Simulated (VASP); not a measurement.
Input of a VASP 6.6.1 run:

INCAR

```
PREC = Accurate
ENCUT = 600
EDIFF = 1E-6
ISMEAR = 1
SIGMA = 0.1
LREAL = False
LASPH = True
NELM = 60
ALGO = Normal
ISIF = 3
LWAVE = False
LCHARG = False
GGA = PE
IBRION = 2
NSW = 40
EDIFFG = -0.005
```

Contents of KPOINTS:

```
regular mesh
0
Gamma
  8 8 7
```

File POSCAR:

```
HfBeTe
1.0
    3.9910938000      0.0000000000      0.0000000000
   -1.9955469000      3.4563886200      0.0000000000
    0.0000000000      0.0000000000      4.1858667000
Hf Be Te
1 1 1
Direct
    0.6666666700      0.3333333300      0.0000000000
    0.0000000000      0.0000000000      0.5000000000
    0.3333333300      0.6666666700      0.5000000000
```

Potentials or basis: VASP PAW PBE potentials, release 64 (Hf_pv, Be, Te).

The run is started by

```console
$ cat potpaw_PBE.64/Hf_pv/POTCAR potpaw_PBE.64/Be/POTCAR potpaw_PBE.64/Te/POTCAR > POTCAR
$ mpirun -np 1 vasp_std > vasp.out
```

Task: Estimate the space group after relaxing (to 0.05 Å).

Result: P-6m2 (No. 187).

Task: What does it give for the relaxed cell?

Result: a = 4.346 Å, b = 4.346 Å, c = 3.449 Å, α = 90.00°, β = 90.00°, γ = 120.00°.

Final structure:
```
Hf Be Te
1.0
     4.34562    0.00000    0.00000
    -2.17281    3.76342    0.00000
     0.00000    0.00000    3.44901
Hf Be Te
1 1 1
Cartesian
  2.1728 1.2545 0.0000
  0.0000 0.0000 1.7245
  0.0000 2.5089 1.7245
```

Spin-orbit coupling is left out, which matters for the levels of Hf, Te.

Time and hardware: the PBE cell relaxation behind this (3 atoms in its input) took 78 s of wall time on one MPI rank of Intel Xeon 6975P-C (Granite Rapids). The host was shared with other jobs.
